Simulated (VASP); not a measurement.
OSZICAR of a VASP run on Rh (fcc):

**OSZICAR**
```
       N       E                     dE             d eps       ncg     rms          rms(c)
DAV:   1     0.906264913862E+02    0.90626E+02   -0.82306E+03   723   0.121E+03
DAV:   2    -0.664614153764E+01   -0.97273E+02   -0.93107E+02   719   0.340E+02
DAV:   3    -0.769487330768E+01   -0.10487E+01   -0.10416E+01   797   0.405E+01
DAV:   4    -0.770120327618E+01   -0.63300E-02   -0.63282E-02   788   0.318E+00
DAV:   5    -0.770129414589E+01   -0.90870E-04   -0.90870E-04   794   0.360E-01    0.105E+01
DAV:   6    -0.723387451713E+01    0.46742E+00   -0.10404E+00   716   0.154E+01    0.377E+00
DAV:   7    -0.721429096913E+01    0.19584E-01   -0.25522E-02   824   0.214E+00    0.172E+00
DAV:   8    -0.721062704443E+01    0.36639E-02   -0.35970E-03   737   0.960E-01    0.198E-01
DAV:   9    -0.721050202245E+01    0.12502E-03   -0.94190E-05   836   0.155E-01    0.220E-02
DAV:  10    -0.721050701717E+01   -0.49947E-05   -0.29496E-06   755   0.246E-02    0.245E-03
DAV:  11    -0.721050702437E+01   -0.72009E-08   -0.23886E-07   394   0.709E-03
   1 F= -.72105070E+01 E0= -.72095315E+01  d E =-.292659E-02
```

**Question.** Which electronic solver shows in the log?

**Answer.** It is blocked Davidson (ALGO = Normal, or the opening steps of other solvers). The INCAR had ALGO = Normal.

**Question.** Can the final energy be trusted as converged?

**Answer.** Only as far as self-consistency, which was reached. The k-mesh is coarse (KSPACING = 0.8), so the log doesn't show convergence with k-points. It stopped with EDIFF = 1E-6, NELM = 100 (PBE GGA, plane waves, VASP's PBE PAW potentials (set 64)).

The compound is Rh in the fcc structure. The cell was not relaxed at this level, and it is strained from cubic to face-centred orthorhombic (Fmmm), with one atom per primitive cell. The run is one of a series of settings (KGAMMA = .FALSE., KSPACING = 0.8, KPOINTS file removed against the base run), some of them coarse on purpose.
